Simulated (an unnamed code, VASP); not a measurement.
## TiTeS: VASP beside the unnamed code

One calculation is typed for both programs; each brings its own data sets. How far apart do they land? The cell is taken from a series of runs on this material, whose earlier steps may have relaxed, scaled, displaced or heated it; both programs get it as it stands.

Program: the unnamed code. Level of theory: plane waves, with VASP 6.6.1 beside it; PBEsol. Results are calculated unless marked as measured.

### Step 1. Set-up

The cell holds 3 atoms: 1 Ti, 1 S and 1 Te. Its edges and angles: a = 3.556 Å, b = 3.556 Å, c = 30.000 Å, α = 90.0°, β = 90.0°, γ = 120.0°. Vacuum lies along c.

### Step 2. VASP: zone-centre phonons, PBEsol

Second derivatives magnify differences that forces hide, and they need a tight electronic threshold.

Lines of VASP's logs that name or quote its potential files are left out.

Contents of INCAR:

```
SYSTEM = TiTeS
PREC = Accurate
ENCUT = 500
EDIFF = 1E-08
NELM = 120
ISMEAR = 1
SIGMA = 0.2
LREAL = .FALSE.
ALGO = Normal
GGA = PS
NBANDS = 18
LASPH = .TRUE.
LORBIT = 11
LWAVE = .FALSE.
LCHARG = .FALSE.
ISIF = 2
IBRION = 8
GGA_COMPAT = .FALSE.
NELMDL = -8
KPAR = 2
```

Contents of POSCAR:

```
TiTeS
1.0
    3.5558220046      0.0000000000      0.0000000000
   -1.7779110023      3.0794321873      0.0000000000
    0.0000000000      0.0000000000     30.0000000000
Ti S Te
1 1 1
Direct
    0.0000000000      0.0000000000      0.3396772083
    0.3333333333      0.6666666667      0.3799465815
    0.6666666667      0.3333333333      0.2770428771
```

Contents of KPOINTS:

```
Automatic mesh
0
Gamma
15 15 1
0 0 0
```

The projector-augmented-wave data sets are Ti_sv, S and Te (PBE family, release 64).

Launch:

```
$ mpirun -np 2 vasp_std
```

Numbers of over 12 decimals in the logs are rounded to 6 here.

Output:

```text
[banner, memory and clock lines left out]
running    2 mpi-ranks, on    1 nodes
 distrk:  each k-point on    1 cores,    2 groups
 distr:  one band on    1 cores,    1 groups

 POSCAR found type information on POSCAR TiS Te
 POSCAR found :  3 types and       3 ions
|                                                                             |
|               ----> ADVICE to this user running VASP <----                  |
|                                                                             |
|     You enforced a specific xc type in the INCAR file but a different       |
|     [... a line on the potential file left out ...]
|     I HOPE YOU KNOW WHAT YOU ARE DOING!                                     |
|                                                                             |

 LDA part: xc-table for (Slater+PW92), standard interpolation
 POSCAR, INCAR and KPOINTS ok, starting setup
 FFT: planning ... GRIDC
 FFT: planning ... GRID_SOFT
 FFT: planning ... GRID
 WAVECAR not read
 entering main loop
       N       E                     dE             d eps       ncg     rms          rms(c)
DAV:   1     0.159908722333E+03    0.15991E+03   -0.10238E+04  1196   0.957E+02
DAV:   2     0.134935796119E+01   -0.15856E+03   -0.15546E+03  1306   0.232E+02
DAV:   3    -0.209349978053E+02   -0.22284E+02   -0.22185E+02  1706   0.798E+01
DAV:   4    -0.220505858689E+02   -0.11156E+01   -0.11101E+01  1390   0.180E+01
DAV:   5    -0.221481594746E+02   -0.97574E-01   -0.97527E-01  1518   0.420E+00
DAV:   6    -0.221489942064E+02   -0.83473E-03   -0.83470E-03  1382   0.523E-01
DAV:   7    -0.221490250950E+02   -0.30889E-04   -0.30888E-04  1560   0.852E-02
DAV:   8    -0.221490253315E+02   -0.23652E-06   -0.23678E-06  1388   0.844E-03    0.138E+01
DAV:   9    -0.209375224962E+02    0.12115E+01   -0.34877E+01  1278   0.428E+01    0.117E+01
DAV:  10    -0.197899826037E+02    0.11475E+01   -0.25114E+01  1346   0.344E+01    0.628E+00
DAV:  11    -0.193324497102E+02    0.45753E+00   -0.23287E+00  1126   0.113E+01    0.204E+00
DAV:  12    -0.193527790744E+02   -0.20329E-01   -0.39409E-01  1402   0.414E+00    0.162E+00
DAV:  13    -0.193235926733E+02    0.29186E-01   -0.20277E-01  1256   0.346E+00    0.669E-01
DAV:  14    -0.193237090102E+02   -0.11634E-03   -0.14478E-02  1078   0.101E+00    0.389E-01
[...]
DAV:  28    -0.193232024232E+02   -0.14416E-05   -0.26871E-08  1168   0.826E-04    0.643E-04
DAV:  29    -0.193232039208E+02   -0.14976E-05   -0.23369E-08  1032   0.691E-04    0.277E-04
DAV:  30    -0.193232045808E+02   -0.66005E-06   -0.79124E-09  1010   0.284E-04    0.316E-04
DAV:  31    -0.193232048637E+02   -0.28290E-06   -0.31695E-09   922   0.305E-04    0.117E-04
DAV:  32    -0.193232049242E+02   -0.60509E-07   -0.18607E-10   822   0.143E-04    0.136E-04
DAV:  33    -0.193232049376E+02   -0.13373E-07    0.21504E-10   614   0.703E-05    0.573E-05
DAV:  34    -0.193232049550E+02   -0.17438E-07    0.86224E-11   698   0.916E-05    0.165E-05
DAV:  35    -0.193232049577E+02   -0.26594E-08    0.31588E-10   590   0.398E-05
   1 F= -.19323205E+02 E0= -.19324199E+02  d E =0.298224E-02
 Linear response reoptimize wavefunctions to high precision
DAV:   1    -0.193232049584E+02   -0.74670E-09    0.32725E-10   756   0.147E-05
DAV:   2    -0.193232049584E+02   -0.36380E-11    0.33533E-10   590   0.649E-06
 Linear response DOF=           6
 Linear response progress:
  Degree of freedom:   1/  6
       N       E                     dE             d eps       ncg     rms          rms(c)
RMM:   1    -0.719232293259E+00   -0.71923E+00    0.12080E+01  4069   0.135E+02
RMM:   2    -0.682637536319E+00    0.36595E-01   -0.41317E-01  7150   0.517E+00    0.221E-01
[...]
RMM:   4    -0.763837002318E+00   -0.10499E-02   -0.17930E-02  1958   0.598E-01    0.132E-01
RMM:   5    -0.763921840309E+00   -0.84838E-04   -0.15981E-03  2013   0.275E-01    0.504E-02
RMM:   6    -0.764519542637E+00   -0.59770E-03   -0.64811E-04  2333   0.127E-01    0.150E-02
RMM:   7    -0.764718720840E+00   -0.19918E-03   -0.10015E-04  2379   0.470E-02    0.793E-03
RMM:   8    -0.764861893872E+00   -0.14317E-03   -0.27524E-05  2247   0.249E-02    0.388E-03
RMM:   9    -0.764869790861E+00   -0.78970E-05   -0.73841E-06  2511   0.115E-02    0.112E-03
RMM:  10    -0.764885053678E+00   -0.15263E-04   -0.28496E-06  2433   0.607E-03    0.353E-04
RMM:  11    -0.764889366853E+00   -0.43132E-05    0.10704E-06  2535   0.324E-03    0.207E-04
RMM:  12    -0.764892136732E+00   -0.27699E-05    0.44674E-07  2355   0.189E-03    0.114E-04
RMM:  13    -0.764892027616E+00    0.10912E-06    0.34649E-08  2280   0.127E-03    0.765E-05
RMM:  14    -0.764892082805E+00   -0.55190E-07   -0.61201E-08  2293   0.930E-04    0.626E-05
RMM:  15    -0.764893385093E+00   -0.13023E-05   -0.19323E-07  2410   0.572E-04    0.431E-05
RMM:  16    -0.764893183857E+00    0.20124E-06   -0.90079E-10  2533   0.381E-04    0.319E-05
RMM:  17    -0.764893538954E+00   -0.35510E-06   -0.50096E-08  2296   0.294E-04    0.134E-05
RMM:  18    -0.764893478591E+00    0.60363E-07   -0.98314E-08  2265   0.255E-04    0.158E-05
RMM:  19    -0.764893412122E+00    0.66468E-07   -0.70636E-08  2428   0.177E-04    0.154E-05
RMM:  20    -0.764893615998E+00   -0.20388E-06   -0.18686E-07  2262   0.148E-04    0.823E-06
[...]
RMM:  11    -0.102380281669E+00    0.20203E-06   -0.93565E-07 10972   0.850E-04    0.667E-05
RMM:  12    -0.102380223283E+00    0.58385E-07   -0.10263E-06 10945   0.446E-04    0.555E-05
RMM:  13    -0.102380167908E+00    0.55376E-07   -0.69732E-07 10797   0.261E-04    0.128E-05
RMM:  14    -0.102380214748E+00   -0.46841E-07   -0.47966E-07 11061   0.144E-04    0.805E-06
RMM:  15    -0.102380257986E+00   -0.43237E-07   -0.13726E-07 10808   0.834E-05    0.261E-06
RMM:  16    -0.102380274207E+00   -0.16221E-07   -0.89680E-08 11086   0.468E-05    0.137E-06
RMM:  17    -0.102380279199E+00   -0.49921E-08   -0.41180E-08 10731   0.266E-05    0.142E-06
 first order change of Fermi-energy   0.30414E-03
 force on displaced ion       2 direction 1 :  -5.408   0.001   0.002
 Linear response progress:
  Degree of freedom:   4/  6
       N       E                     dE             d eps       ncg     rms          rms(c)
RMM:   1    -0.160518073544E+00   -0.16052E+00   -0.13721E-01  2402   0.194E+00
RMM:   2    -0.143912852742E+00    0.16605E-01   -0.12228E-02  1965   0.566E-01    0.188E-01
RMM:   3    -0.144303933652E+00   -0.39108E-03   -0.21706E-03  1743   0.351E-01    0.180E-01
RMM:   4    -0.143999062624E+00    0.30487E-03   -0.65487E-04  1806   0.238E-01    0.701E-02
RMM:   5    -0.144149677422E+00   -0.15061E-03   -0.24181E-04  2002   0.940E-02    0.352E-02
RMM:   6    -0.144172665700E+00   -0.22988E-04   -0.90577E-05  2133   0.561E-02    0.160E-02
RMM:   7    -0.144134401210E+00    0.38264E-04   -0.23574E-05  2312   0.281E-02    0.620E-03
RMM:   8    -0.144128743149E+00    0.56581E-05   -0.69201E-06  2374   0.133E-02    0.235E-03
RMM:   9    -0.144133869380E+00   -0.51262E-05   -0.22350E-06  2427   0.594E-03    0.132E-03
RMM:  10    -0.144134936013E+00   -0.10666E-05    0.57830E-06  2388   0.317E-03    0.320E-04
RMM:  11    -0.144133052094E+00    0.18839E-05    0.36669E-06  2390   0.152E-03    0.215E-04
RMM:  12    -0.144131543960E+00    0.15081E-05   -0.91289E-07  2252   0.985E-04    0.221E-04
RMM:  13    -0.144131296949E+00    0.24701E-06    0.95094E-07  2360   0.615E-04    0.137E-04
RMM:  14    -0.144130294773E+00    0.10022E-05    0.32736E-07  2155   0.553E-04    0.869E-05
RMM:  15    -0.144130352547E+00   -0.57775E-07    0.11693E-06  2295   0.234E-04    0.525E-05
RMM:  16    -0.144130203953E+00    0.14859E-06    0.71291E-07  2281   0.164E-04    0.189E-05
RMM:  17    -0.144130201041E+00    0.29114E-08    0.20862E-07  2373   0.926E-05    0.171E-05
RMM:  18    -0.144130211204E+00   -0.10163E-07    0.23220E-07  2285   0.609E-05    0.158E-05
RMM:  19    -0.144130204087E+00    0.71173E-08    0.14208E-07  2263   0.417E-05    0.747E-06
RMM:  20    -0.144130204688E+00   -0.60133E-09    0.64149E-08  2355   0.249E-05    0.397E-06
 first order change of Fermi-energy  -0.14313E+01
 force on displaced ion       2 direction 3 :   0.000  -0.000  -8.025
 Linear response progress:
  Degree of freedom:   5/  6
       N       E                     dE             d eps       ncg     rms          rms(c)
RMM:   1    -0.401713414484E-01   -0.40171E-01   -0.83497E-03  9712   0.908E-01
RMM:   2    -0.381451943305E-01    0.20261E-02   -0.35231E-03  8354   0.294E-01    0.693E-02
RMM:   3    -0.382966320164E-01   -0.15144E-03   -0.76123E-04  9440   0.108E-01    0.399E-02
RMM:   4    -0.383480940423E-01   -0.51462E-04   -0.12560E-04 10051   0.408E-02    0.280E-02
RMM:   5    -0.384387598458E-01   -0.90666E-04   -0.29134E-05  8879   0.273E-02    0.313E-03
RMM:   6    -0.384332151307E-01    0.55447E-05   -0.10319E-05  9817   0.122E-02    0.215E-03
RMM:   7    -0.384311750488E-01    0.20401E-05   -0.22963E-06  9616   0.639E-03    0.165E-03
RMM:   8    -0.384296960365E-01    0.14790E-05    0.38726E-08  9716   0.337E-03    0.487E-04
RMM:   9    -0.384294161846E-01    0.27985E-06   -0.93151E-07 10797   0.163E-03    0.212E-04
RMM:  10    -0.384294061726E-01    0.10012E-07    0.57092E-07 10852   0.743E-04    0.869E-05
RMM:  11    -0.384294787984E-01   -0.72626E-07   -0.90653E-08 10841   0.398E-04    0.309E-05
RMM:  12    -0.384294926639E-01   -0.13865E-07    0.35959E-07 10901   0.212E-04    0.133E-05
RMM:  13    -0.384295158729E-01   -0.23209E-07    0.56910E-09 10912   0.118E-04    0.461E-06
RMM:  14    -0.384295182151E-01   -0.23422E-08    0.10764E-07 10993   0.648E-05    0.141E-06
RMM:  15    -0.384295209440E-01   -0.27289E-08   -0.86706E-09 10902   0.358E-05    0.139E-06
 first order change of Fermi-energy   0.33982E-03
 force on displaced ion       3 direction 1 :  -2.576   0.000  -0.001
 Linear response progress:
  Degree of freedom:   6/  6
       N       E                     dE             d eps       ncg     rms          rms(c)
RMM:   1    -0.878390655163E-01   -0.87839E-01    0.20195E-02  2269   0.118E+00
RMM:   2    -0.853915403583E-01    0.24475E-02   -0.48429E-03  2009   0.342E-01    0.113E-01
RMM:   3    -0.855135310242E-01   -0.12199E-03   -0.93668E-04  1961   0.181E-01    0.932E-02
RMM:   4    -0.855171011847E-01   -0.35702E-05   -0.33445E-04  2028   0.128E-01    0.628E-02
RMM:   5    -0.855224601281E-01   -0.53589E-05   -0.10149E-04  1995   0.662E-02    0.486E-02
RMM:   6    -0.855715559586E-01   -0.49096E-04   -0.49889E-05  1967   0.559E-02    0.116E-02
RMM:   7    -0.855721696868E-01   -0.61373E-06   -0.24815E-05  2321   0.270E-02    0.745E-03
RMM:   8    -0.855745050364E-01   -0.23353E-05   -0.69106E-06  2408   0.134E-02    0.269E-03
RMM:   9    -0.855741313902E-01    0.37365E-06   -0.66669E-06  2436   0.589E-03    0.290E-03
RMM:  10    -0.855738747898E-01    0.25660E-06   -0.15783E-06  2485   0.275E-03    0.376E-03
RMM:  11    -0.855751027639E-01   -0.12280E-05   -0.17934E-06  2231   0.178E-03    0.259E-03
RMM:  12    -0.855771142791E-01   -0.20115E-05   -0.71686E-07  2163   0.192E-03    0.762E-04
RMM:  13    -0.855774166721E-01   -0.30239E-06   -0.10047E-06  2257   0.639E-04    0.551E-04
RMM:  14    -0.855782794265E-01   -0.86275E-06   -0.30126E-07  2173   0.654E-04    0.158E-04
RMM:  15    -0.855790791131E-01   -0.79969E-06   -0.43565E-07  2066   0.497E-04    0.313E-04
RMM:  16    -0.855791529279E-01   -0.73815E-07   -0.33299E-07  2269   0.175E-04    0.261E-04
RMM:  17    -0.855792179306E-01   -0.65003E-07   -0.19272E-07  2237   0.112E-04    0.192E-04
RMM:  18    -0.855793046601E-01   -0.86729E-07   -0.19308E-07  2257   0.252E-04    0.418E-05
RMM:  19    -0.855793072429E-01   -0.25828E-08   -0.82663E-08  2218   0.644E-05    0.365E-05
 first order change of Fermi-energy  -0.74830E+00
 force on displaced ion       3 direction 3 :  -0.000  -0.000  -8.651
 Linear response finished
```

From OUTCAR (step 2):

```text
ion  position               nearest neighbor table
   1  0.000  0.000  0.340-   2 2.38   2 2.38   2 2.38   3 2.78   3 2.78   3 2.78
   2  0.333  0.667  0.380-   1 2.38   1 2.38   1 2.38
   3  0.667  0.333  0.277-   1 2.78   1 2.78   1 2.78

  LATTYP: Found a hexagonal cell.
 ALAT       =     3.5558220046
 C/A-ratio  =     8.4368677513

 Subroutine GETGRP returns: Found  6 space group operations
 (whereof  6 operations were pure point group operations)

The static configuration has the point symmetry C_3v.

 Found     27 irreducible k-points:

   k-points           NKPTS =     27   k-points in BZ     NKDIM =     27   number of bands    NBANDS=     18

   dimension x,y,z NGX =    28 NGY =   28 NGZ =  224
   dimension x,y,z NGXF=    56 NGYF=   56 NGZF=  448

   ENCUT  =  500.0 eV  36.75 Ry    6.06 a.u.   6.48  6.48 54.70*2*pi/ulx,y,z

   NELECT =      24.0000    total number of electrons

 k-points in reciprocal lattice and weights: Automatic mesh
   0.00000000  0.00000000  0.00000000       0.004
   0.06666667  0.00000000  0.00000000       0.027
   0.13333333  0.00000000  0.00000000       0.027
   0.20000000  0.00000000  0.00000000       0.027
   0.26666667  0.00000000  0.00000000       0.027
   0.33333333  0.00000000  0.00000000       0.027
   0.40000000  0.00000000  0.00000000       0.027
   0.46666667  0.00000000  0.00000000       0.027
   0.06666667  0.06666667  0.00000000       0.027
[...]
0.33333333  0.26666667  0.00000000       0.053
   0.33333333  0.33333333  0.00000000       0.009

 average (electrostatic) potential at core
       1 -84.0031       2 -94.2387       3 -96.5668

  Total       -0.4644524     -0.4644524      0.0468119      0.0000000      0.0000000      0.0000000
  in kB       -2.2652695     -2.2652695      0.2283153      0.0000000      0.0000000      0.0000000
  external PRESSURE =      -1.4340745 kB  Pullay stress =       0.0000000 kB

  energy-cutoff  :      500.00
  volume of cell :      328.50
      direct lattice vectors                 reciprocal lattice vectors
     3.555822005  0.000000000  0.000000000     0.281228925  0.162367596  0.000000000
    -1.777911002  3.079432187  0.000000000     0.000000000  0.324735191  0.000000000
     0.000000000  0.000000000 30.000000000     0.000000000  0.000000000  0.033333333

 POSITION                                       TOTAL-FORCE (eV/Angst)
 -----------------------------------------------------------------------------------
      0.00000      0.00000     10.19032         0.000000     -0.000000      0.002683
     -0.00000      2.05295     11.39840         0.000000      0.000000      0.019846
      1.77791      1.02648      8.31129        -0.000000      0.000000     -0.022529
 -----------------------------------------------------------------------------------
    total drift:                                0.000000      0.000000     -0.000025

 Eigenvectors and eigenvalues of the dynamical matrix
 ----------------------------------------------------

   1 f  =   10.777208 THz    67.715194 2PiTHz  359.488957 cm-1    44.570930 meV
             X         Y         Z           dx          dy          dz
      0.000000  0.000000 10.190316    -0.000000   -0.000000    0.772642
     -0.000000  2.052955 11.398397    -0.000000   -0.000000   -0.612679
      1.777911  1.026477  8.311286     0.000000    0.000000   -0.166279

   2 f  =    7.788889 THz    48.939035 2PiTHz  259.809383 cm-1    32.212244 meV
             X         Y         Z           dx          dy          dz
      0.000000  0.000000 10.190316    -0.602970   -0.000028   -0.000000
     -0.000000  2.052955 11.398397     0.797200    0.000037   -0.000000
      1.777911  1.026477  8.311286    -0.029988   -0.000001    0.000000

   3 f  =    7.788889 THz    48.939035 2PiTHz  259.809383 cm-1    32.212244 meV
             X         Y         Z           dx          dy          dz
      0.000000  0.000000 10.190316    -0.000028    0.602970    0.000000
     -0.000000  2.052955 11.398397     0.000037   -0.797200    0.000000
      1.777911  1.026477  8.311286    -0.000001    0.029988    0.000000

   4 f  =    6.112281 THz    38.404596 2PiTHz  203.883759 cm-1    25.278353 meV
             X         Y         Z           dx          dy          dz
      0.000000  0.000000 10.190316    -0.000000    0.000000   -0.415033
     -0.000000  2.052955 11.398397    -0.000000    0.000000   -0.685684
      1.777911  1.026477  8.311286     0.000000   -0.000000    0.597984

   5 f  =    3.560177 THz    22.369250 2PiTHz  118.754710 cm-1    14.723701 meV
             X         Y         Z           dx          dy          dz
      0.000000  0.000000 10.190316    -0.636556    0.000004   -0.000000
     -0.000000  2.052955 11.398397    -0.458128    0.000003    0.000000
      1.777911  1.026477  8.311286     0.620415   -0.000004   -0.000000

   6 f  =    3.560177 THz    22.369250 2PiTHz  118.754710 cm-1    14.723701 meV
             X         Y         Z           dx          dy          dz
      0.000000  0.000000 10.190316    -0.000004   -0.636556    0.000000
     -0.000000  2.052955 11.398397    -0.000003   -0.458128    0.000000
      1.777911  1.026477  8.311286     0.000004    0.620415    0.000000

   7 f/i=    0.001023 THz     0.006428 2PiTHz    0.034124 cm-1     0.004231 meV
             X         Y         Z           dx          dy          dz
      0.000000  0.000000 10.190316     0.000000   -0.000000   -0.480387
     -0.000000  2.052955 11.398397     0.000000   -0.000000   -0.393017
      1.777911  1.026477  8.311286     0.000000   -0.000000   -0.784071

   8 f/i=    0.002903 THz     0.018243 2PiTHz    0.096849 cm-1     0.012008 meV
             X         Y         Z           dx          dy          dz
      0.000000  0.000000 10.190316    -0.117298    0.466331   -0.000000
     -0.000000  2.052955 11.398397    -0.095910    0.381303   -0.000000
      1.777911  1.026477  8.311286    -0.191172    0.760026   -0.000000

   9 f/i=    0.002903 THz     0.018243 2PiTHz    0.096849 cm-1     0.012008 meV
             X         Y         Z           dx          dy          dz
      0.000000  0.000000 10.190316    -0.466331   -0.117298    0.000000
     -0.000000  2.052955 11.398397    -0.381303   -0.095910    0.000000
      1.777911  1.026477  8.311286    -0.760026   -0.191172    0.000000

 ELASTIC MODULI CONTR FROM IONIC RELAXATION (kBar)
 Direction    XX          YY          ZZ          XY          YZ          ZX
 --------------------------------------------------------------------------------
 XX         -98.3531    -58.7102   -119.4528     -0.0000     41.5700      0.0000
 YY         -58.7102    -98.3531   -119.4528     -0.0000    -41.5700      0.0000
 ZZ        -119.4528   -119.4528   -225.1679     -0.0000     -0.0000      0.0000
 XY          -0.0000     -0.0000     -0.0000    -19.8215     -0.0000     38.3066
 YZ          41.5700    -41.5700     -0.0000     -0.0000   -115.9368      0.0000
 ZX           0.0000      0.0000      0.0000     38.3066      0.0000    -88.1544
 --------------------------------------------------------------------------------
```

This run has no spin polarisation, so a moment on Ti, if there is one, isn't seen.

[end of part 1 of 2]

[Lines on the potential files, build, host, timing and source positions are cut from VASP's logs without a mark.]

[Logs are printed without paths, hosts, clocks, repeated set-up lines and the standing remarks that a program may print on its own settings, such as how far it seeks lower states.]

[Hosts, paths, dates, database ids (printed as entryN), source tags and the programs' standing remarks are cut or masked in the printed files.]

[VASP runs that did not converge can be left out without a line of their own.]
